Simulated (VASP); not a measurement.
These are PBEsol GGA, VASP's PBE PAW potentials (set 64) (plane waves; VASP 6.6.1) values and carry that method's errors.

A VASP calculation is set up with these files.

**INCAR**
```
SYSTEM = GaSb
PREC = Accurate; ENCUT = 500; LREAL = .FALSE.
LASPH = .TRUE.
EDIFF = 1E-6; NELM = 100; ALGO = Normal
LMAXMIX = 4
ISMEAR = 1; SIGMA = 0.1
GGA = PS
IBRION = 2; NSW = 40; ISIF = 3
EDIFFG = -0.02; PSTRESS = 450
LWAVE = .FALSE.; LCHARG = .FALSE.
```

KPOINTS:
```
Automatic mesh
0
Gamma
12 12 12
0 0 0
```

File POSCAR:
```
GaSb
1
    0.0000000000     2.7033169277     2.7033169277
    2.7033169277     0.0000000000     2.7033169277
    2.7033169277     2.7033169277     0.0000000000
Ga Sb
1 1
Direct
  0.0000000000   0.0000000000   0.0000000000
  0.2500000000   0.2500000000   0.2500000000
```

POTCAR, in this order: Ga_d Sb (PBE.64 set). Program: vasp_std.

Unless said otherwise, spin-orbit coupling is left out, though it shifts the bands of the heavy elements here.

What does the run give for the energy per atom (σ→0)?

```
Item                                                        Result
------------------------  ----------------------------------------
energy per atom (σ→0)                               -3.197 eV/atom
```

OSZICAR:
```
...
DAV:   6    -0.646092782385E+01    0.16223E+00   -0.12840E-01  2782   0.837E+00    0.314E+00
DAV:   7    -0.639340501886E+01    0.67523E-01   -0.11969E-01  2117   0.365E+00    0.549E-01
DAV:   8    -0.639381926828E+01   -0.41425E-03   -0.81663E-03  2208   0.144E+00    0.268E-01
DAV:   9    -0.639391506914E+01   -0.95801E-04   -0.79523E-04  2002   0.220E-01    0.117E-01
DAV:  10    -0.639388165769E+01    0.33411E-04   -0.39357E-05  2178   0.582E-02    0.125E-02
DAV:  11    -0.639388471354E+01   -0.30558E-05   -0.88865E-06  2182   0.204E-02    0.236E-03
DAV:  12    -0.639388493458E+01   -0.22104E-06   -0.62019E-07  1401   0.158E-02
   1 F= 0.47035554E+01 E0= 0.47035515E+01  d E =0.470356E+01
```

The compound is GaSb in the zinc blende structure. It was relaxed first under an external pressure of 45 GPa. Real GaSb leaves this structure at far lower pressure, so the compressed cell is hypothetical. F and E0 in the last line of OSZICAR include the pressure–volume term; the energy per atom doesn't.
